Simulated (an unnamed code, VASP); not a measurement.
## Cross-check of Zr2WSe2N2 (ZrN/WSe2/ZrN) between VASP and the unnamed code

One calculation is typed for both programs; each brings its own data sets and cutoff. How far apart do they land?

Main program and level: unnamed code; plane waves, with VASP 6.6.1 beside it; single point at PBE.

## 1. Set-up

The cell holds 14 atoms: 4 Zr, 4 N, 4 Se and 2 W. Its edges and angles: a = 3.300 Å, b = 3.300 Å, c = 39.546 Å, α = 90.0°, β = 90.0°, γ = 120.0°. It derives from  (ZrN/WSe2/ZrN). Vacuum lies along c.

Structure file:

```cif
data_structure
_symmetry_space_group_name_H-M 'P 1'
_symmetry_Int_Tables_number 1
_cell_length_a 3.3000
_cell_length_b 3.3000
_cell_length_c 39.5463
_cell_angle_alpha 90.000
_cell_angle_beta 90.000
_cell_angle_gamma 120.000
_cell_volume 372.96
loop_
_atom_site_label
_atom_site_type_symbol
_atom_site_fract_x
_atom_site_fract_y
_atom_site_fract_z
_atom_site_occupancy
Zr1 Zr 0.33333 0.66667 0.19404 1
Zr2 Zr 0.00000 0.00000 0.26342 1
Zr3 Zr 0.00000 0.00000 0.73625 1
Zr4 Zr 0.66667 0.33333 0.80560 1
N5 N 0.66667 0.33333 0.22002 1
N6 N 0.33333 0.66667 0.28245 1
N7 N 0.66667 0.33333 0.71715 1
N8 N 0.33333 0.66667 0.77957 1
Se9 Se 0.66667 0.33333 0.36653 1
Se10 Se 0.66667 0.33333 0.45162 1
Se11 Se 0.33333 0.66667 0.54888 1
Se12 Se 0.33333 0.66667 0.63396 1
W13 W 0.33333 0.66667 0.40907 1
W14 W 0.00000 0.00000 0.59143 1
```

## 2. VASP: single point, PBE

With cell and atoms fixed, the geometry can't cause a difference; cores, projectors, grids and the points listed under the comparison can.

Lines of VASP's logs that name or quote its potential files are left out.

Input file INCAR:

```
SYSTEM = Zr2WSe2N2
PREC = Normal
ENCUT = 400
EDIFF = 1E-06
NELM = 120
ISMEAR = -1
SIGMA = 0.1
LREAL = Auto
ALGO = Fast
GGA = PE
NBANDS = 84
LORBIT = 11
LWAVE = .FALSE.
LCHARG = .TRUE.
IDIPOL = 3
LDIPOL = .TRUE.
DIPOL = 0.5 0.5 0.5
LVHAR = .TRUE.
LVACPOTAV = .TRUE.
LELF = .TRUE.
NEDOS = 1500
```

Input file POSCAR:

```
Zr2WSe2N2
1.0
    3.3000000000      0.0000000000      0.0000000000
   -1.6500000000      2.8578838325      0.0000000000
    0.0000000000      0.0000000000     39.5463160094
Zr N Se W
4 4 4 2
Direct
    0.3333333300      0.6666666700      0.1940439683
    0.0000000000      0.0000000000      0.2634243386
    0.0000000000      0.0000000000      0.7362539827
    0.6666666700      0.3333333300      0.8055962866
    0.6666666700      0.3333333300      0.2200236671
    0.3333333300      0.6666666700      0.2824482473
    0.6666666700      0.3333333300      0.7171480567
    0.3333333300      0.6666666700      0.7795684094
    0.6666666700      0.3333333300      0.3665311725
    0.6666666700      0.3333333300      0.4516240229
    0.3333333300      0.6666666700      0.5488805253
    0.3333333300      0.6666666700      0.6339599479
    0.3333333300      0.6666666700      0.4090702377
    0.0000000000      0.0000000000      0.5914271372
```

Input file KPOINTS:

```
Automatic mesh
0
Gamma
9 9 1
0 0 0
```

Potentials, in the order of the species: Zr_sv, N, Se and W (PBE family, release 64).

Started as:

```sh
> mpirun -np 4 vasp_std
```

Numbers of over 12 decimals in the logs are rounded to 6 here.

What it wrote:

```text
[banner, memory and clock lines left out]
running    4 mpi-ranks, on    1 nodes
 distrk:  each k-point on    4 cores,    1 groups
 distr:  one band on    1 cores,    4 groups

 POSCAR found type information on POSCAR ZrN SeW
 POSCAR found :  4 types and      14 ions
 LDA part: xc-table for (Slater+PW92), standard interpolation
 POSCAR, INCAR and KPOINTS ok, starting setup
 FFT: planning ... GRIDC
 FFT: planning ... GRID_SOFT
 FFT: planning ... GRID
 WAVECAR not read
 entering main loop
       N       E                     dE             d eps       ncg     rms          rms(c)
DAV:   1     0.753983721594E+03    0.75398E+03   -0.42805E+04  2152   0.913E+02
DAV:   2    -0.550318730263E+02   -0.80902E+03   -0.76745E+03  2456   0.288E+02
DAV:   3    -0.130780037088E+03   -0.75748E+02   -0.74216E+02  2776   0.769E+01
DAV:   4    -0.137459470345E+03   -0.66794E+01   -0.66220E+01  3320   0.182E+01
DAV:   5    -0.137814554286E+03   -0.35508E+00   -0.35496E+00  2904   0.313E+00    0.544E+01
RMM:   6    -0.121070727209E+03    0.16744E+02   -0.50440E+01  2333   0.156E+01    0.219E+01
RMM:   7    -0.133488640486E+03   -0.12418E+02   -0.89627E+00  2451   0.822E+00    0.178E+01
RMM:   8    -0.437044020765E+03   -0.30356E+03   -0.81691E+01  3119   0.109E+01    0.583E+01
RMM:   9    -0.426283643408E+03    0.10760E+02   -0.84523E+01  3232   0.105E+01    0.559E+01
RMM:  10    -0.128211814703E+03    0.29807E+03   -0.10203E+01  2866   0.566E+00    0.136E+01
RMM:  11    -0.149070892741E+03   -0.20859E+02   -0.55762E+00  2891   0.447E+00    0.201E+01
RMM:  12    -0.119277293154E+03    0.29794E+02   -0.13422E+00  2594   0.262E+00    0.588E+00
RMM:  13    -0.120275255668E+03   -0.99796E+00   -0.54175E-01  2806   0.159E+00    0.648E+00
RMM:  14    -0.118562060929E+03    0.17132E+01   -0.25314E-01  2954   0.113E+00    0.399E+00
[...]
RMM:  23    -0.117986385869E+03    0.11845E-01   -0.39434E-03  3393   0.118E-01    0.243E-01
RMM:  24    -0.117974045972E+03    0.12340E-01   -0.44439E-03  3392   0.111E-01    0.202E-01
RMM:  25    -0.117967078407E+03    0.69676E-02   -0.25568E-03  3307   0.896E-02    0.126E-01
RMM:  26    -0.117963383603E+03    0.36948E-02   -0.22501E-03  3402   0.760E-02    0.962E-02
RMM:  27    -0.117962546199E+03    0.83740E-03   -0.14432E-03  3416   0.619E-02    0.596E-02
RMM:  28    -0.117962467037E+03    0.79162E-04   -0.25771E-04  3546   0.340E-02    0.389E-02
RMM:  29    -0.117962549675E+03   -0.82639E-04   -0.13176E-04  3512   0.233E-02    0.331E-02
RMM:  30    -0.117962525200E+03    0.24475E-04   -0.67287E-05  3362   0.176E-02    0.140E-02
WARNING in EDDRMM: call to ZHEGV failed, returncode =   6  3      9
RMM:  31    -0.117962597772E+03   -0.72572E-04   -0.48975E-05  3349   0.136E-02    0.201E-02
WARNING in EDDRMM: call to ZHEGV failed, returncode =   8  4     11
RMM:  32    -0.117962601024E+03   -0.32518E-05   -0.19709E-05  3256   0.970E-03    0.207E-02
WARNING in EDDRMM: call to ZHEGV failed, returncode =   6  3     12
WARNING in EDDRMM: call to ZHEGV failed, returncode =   8  4     10
RMM:  33    -0.117962592198E+03    0.88257E-05   -0.12322E-05  3034   0.706E-03    0.111E-02
RMM:  34    -0.117962629151E+03   -0.36953E-04   -0.82524E-06  2997   0.602E-03    0.110E-02
RMM:  35    -0.117962631424E+03   -0.22732E-05   -0.88318E-06  2976   0.535E-03    0.442E-03
RMM:  36    -0.117962649638E+03   -0.18214E-04   -0.42354E-06  2664   0.383E-03    0.385E-03
RMM:  37    -0.117962654158E+03   -0.45202E-05   -0.13902E-06  1789   0.250E-03    0.344E-03
RMM:  38    -0.117962655052E+03   -0.89357E-06   -0.67814E-07  1516   0.196E-03
|                                                                             |
|           W    W    AA    RRRRR   N    N  II  N    N   GGGG   !!!           |
|           W    W   A  A   R    R  NN   N  II  NN   N  G    G  !!!           |
|           W    W  A    A  R    R  N N  N  II  N N  N  G       !!!           |
|           W WW W  AAAAAA  RRRRR   N  N N  II  N  N N  G  GGG   !            |
|           WW  WW  A    A  R   R   N   NN  II  N   NN  G    G                |
|           W    W  A    A  R    R  N    N  II  N    N   GGGG   !!!           |
|                                                                             |
|     Did not find any points to average over, which means that no vacuum     |
|     field-free region was found. Please increase the size of  your cell     |
|     in the dimension of the dipole correction to obtain accurate            |
|     workfunction values.                                                    |
|                                                                             |

   1 F= -.11796266E+03 E0= -.11785410E+03  d E =-.217101E+00
```

Hardware: 4 MPI ranks of Intel Xeon 6975P-C (Granite Rapids), shared host.

From OUTCAR (step 2):

```text
ion  position               nearest neighbor table
   1  0.333  0.667  0.194-   5 2.16   5 2.16   5 2.16   2 3.34   2 3.34   2 3.34
   2  0.000  0.000  0.263-   6 2.05   6 2.05   6 2.05   5 2.56   5 2.56   5 2.56   1 3.34   1 3.34
                             1 3.34
   3  0.000  0.000  0.736-   7 2.05   7 2.05   7 2.05   8 2.56   8 2.56   8 2.56   4 3.34   4 3.34
                             4 3.34
   4  0.667  0.333  0.806-   8 2.17   8 2.17   8 2.17   3 3.34   3 3.34   3 3.34
   5  0.667  0.333  0.220-   1 2.16   1 2.16   1 2.16   2 2.56   2 2.56   2 2.56
   6  0.333  0.667  0.282-   2 2.05   2 2.05   2 2.05
   7  0.667  0.333  0.717-   3 2.05   3 2.05   3 2.05
   8  0.333  0.667  0.780-   4 2.17   4 2.17   4 2.17   3 2.56   3 2.56   3 2.56
   9  0.667  0.333  0.367-  13 2.54  13 2.54  13 2.54
  10  0.667  0.333  0.452-  13 2.54  13 2.54  13 2.54
  11  0.333  0.667  0.549-  14 2.54  14 2.54  14 2.54
  12  0.333  0.667  0.634-  14 2.54  14 2.54  14 2.54
  13  0.333  0.667  0.409-   9 2.54   9 2.54   9 2.54  10 2.54  10 2.54  10 2.54
  14  0.000  0.000  0.591-  12 2.54  12 2.54  12 2.54  11 2.54  11 2.54  11 2.54

  LATTYP: Found a hexagonal cell.
 ALAT       =     3.3000000000
 C/A-ratio  =    11.9837321241

 Subroutine GETGRP returns: Found  6 space group operations
 (whereof  6 operations were pure point group operations)

The static configuration has the point symmetry C_3v.

 Found     12 irreducible k-points:

   k-points           NKPTS =     12   k-points in BZ     NKDIM =     12   number of bands    NBANDS=     84

   dimension x,y,z NGX =    16 NGY =   16 NGZ =  196
   dimension x,y,z NGXF=    32 NGYF=   32 NGZF=  392

   ENCUT  =  400.0 eV  29.40 Ry    5.42 a.u.   5.38  5.38 64.49*2*pi/ulx,y,z

   NELECT =     104.0000    total number of electrons

 k-points in reciprocal lattice and weights: Automatic mesh
   0.00000000  0.00000000  0.00000000       0.012
   0.11111111 -0.00000000  0.00000000       0.074
   0.22222222 -0.00000000  0.00000000       0.074
   0.33333333 -0.00000000  0.00000000       0.074
   0.44444444 -0.00000000  0.00000000       0.074
   0.11111111  0.11111111  0.00000000       0.074
   0.22222222  0.11111111  0.00000000       0.148
   0.33333333  0.11111111  0.00000000       0.148
   0.44444444  0.11111111  0.00000000       0.074
   0.22222222  0.22222222  0.00000000       0.074
   0.33333333  0.22222222  0.00000000       0.148
   0.33333333  0.33333333  0.00000000       0.025

 dipolmoment           0.000000      0.000000     -0.000017 electrons x Angstroem

 average (electrostatic) potential at core
       1 -81.4084       2 -81.1813       3 -81.1792       4 -81.4075       5 -66.8658
       6 -65.3332       7 -65.3313       8 -66.8636       9 -55.5524      10 -55.5644
      11 -55.5545      12 -55.5412      13 -43.0801      14 -43.0702

 E-fermi :   2.8630

 k-point     1 :       0.0000    0.0000    0.0000
  band No.  band energies     occupation
    ...
     48       1.5078      2.00000
     49       1.9334      1.99982
     50       1.9401      1.99980
     51       2.2660      1.99491
     52       2.5652      1.90318
     53       4.0255      0.00002
     54       4.0256      0.00002
     55       4.0271      0.00002
     56       4.0271      0.00002
     57       4.6766      0.00000
    ...

 k-point     2 :       0.1111   -0.0000    0.0000
  band No.  band energies     occupation
    ...
     48       1.6554      1.99999
     49       2.1419      1.99852
     50       2.1697      1.99805
     51       2.2430      1.99595
     52       2.4354      1.97258
     53       3.6680      0.00064
     54       3.6710      0.00062
     55       3.9823      0.00003
     56       3.9830      0.00003
     57       4.5394      0.00000
    ...

 k-point     3 :       0.2222   -0.0000    0.0000
  band No.  band energies     occupation
    ...
     48       1.3167      2.00000
     49       1.8602      1.99991
     50       1.9268      1.99983
     51       2.3798      1.98419
     52       2.3811      1.98398
     53       3.2167      0.05655
     54       3.2227      0.05333
     55       4.0188      0.00002
     56       4.0223      0.00002
     57       4.2029      0.00000
    ...

  Total        3.0171032      3.0171032     -1.2810722      0.0000000      0.0000000      0.0000000
  in kB       12.9609313     12.9609313     -5.5032550      0.0000000      0.0000000      0.0000000
  external PRESSURE =       6.8062025 kB  Pullay stress =       0.0000000 kB

  energy-cutoff  :      400.00
  volume of cell :      372.96
      direct lattice vectors                 reciprocal lattice vectors
     3.300000000  0.000000000  0.000000000     0.303030303  0.174954627  0.000000000
    -1.650000000  2.857883833  0.000000000     0.000000000  0.349909254  0.000000000
     0.000000000  0.000000000 39.546316009     0.000000000  0.000000000  0.025286805

 POSITION                                       TOTAL-FORCE (eV/Angst)
 -----------------------------------------------------------------------------------
     -0.00000      1.90526      7.67372        -0.000000      0.000000     -0.010958
      0.00000      0.00000     10.41746         0.000000     -0.000000     -0.010851
      0.00000      0.00000     29.11613         0.000000     -0.000000      0.015582
      1.65000      0.95263     31.85837         0.000000     -0.000000      0.013748
      1.65000      0.95263      8.70113         0.000000      0.000000     -0.006106
     -0.00000      1.90526     11.16979        -0.000000      0.000000     -0.012580
      1.65000      0.95263     28.36056        -0.000000      0.000000      0.022953
     -0.00000      1.90526     30.82906         0.000000     -0.000000      0.009486
      1.65000      0.95263     14.49496         0.000000     -0.000000     -0.000191
      1.65000      0.95263     17.86007         0.000000     -0.000000     -0.000304
     -0.00000      1.90526     21.70620         0.000000     -0.000000     -0.015008
     -0.00000      1.90526     25.07078         0.000000      0.000000     -0.002693
     -0.00000      1.90526     16.17722         0.000000     -0.000000      0.001475
      0.00000      0.00000     23.38876         0.000000     -0.000000     -0.004552
 -----------------------------------------------------------------------------------
    total drift:                               -0.000001     -0.000005     -0.021110

  FREE ENERGIE OF THE ION-ELECTRON SYSTEM (eV)
  ---------------------------------------------------
  free  energy   TOTEN  =      -117.9626550517 eV

  energy  without entropy=     -117.7455539483  energy(sigma->0) =     -117.85410450

 vacuum level on the upper side and lower side of the slab         7.460         7.459

 total charge
# of ion       s       p       d       tot
------------------------------------------
    1        2.187   6.005   1.641   9.833
    2        2.195   6.039   1.676   9.910
    3        2.195   6.039   1.675   9.909
    4        2.187   6.005   1.640   9.831
    5        1.271   2.385   0.000   3.656
    6        1.295   2.426   0.000   3.721
    7        1.295   2.424   0.000   3.720
    8        1.271   2.384   0.000   3.655
    9        1.477   2.343   0.067   3.886
   10        1.475   2.346   0.067   3.888
   11        1.475   2.347   0.067   3.888
   12        1.477   2.343   0.067   3.887
   13        0.534   0.613   4.165   5.311
   14        0.534   0.613   4.165   5.312
--------------------------------------------------
tot         20.868  44.310  15.229  80.406

[... 3 further parts left out ...]
```

This run has no spin polarisation, although W can carry a moment. The data set W keeps the semicore shell frozen, which is cheaper and a little less accurate.

(Part 1 of 2 ends here.)

[Lines on the potential files, build, host, timing and source positions are cut from VASP's logs without a mark.]

[Logs are printed without paths, hosts, clocks, repeated set-up lines and the standing remarks that a program may print on its own settings, such as how far it seeks lower states.]

[Hosts, paths, dates, database ids (printed as entryN), source tags and the programs' standing remarks are cut or masked in the printed files.]
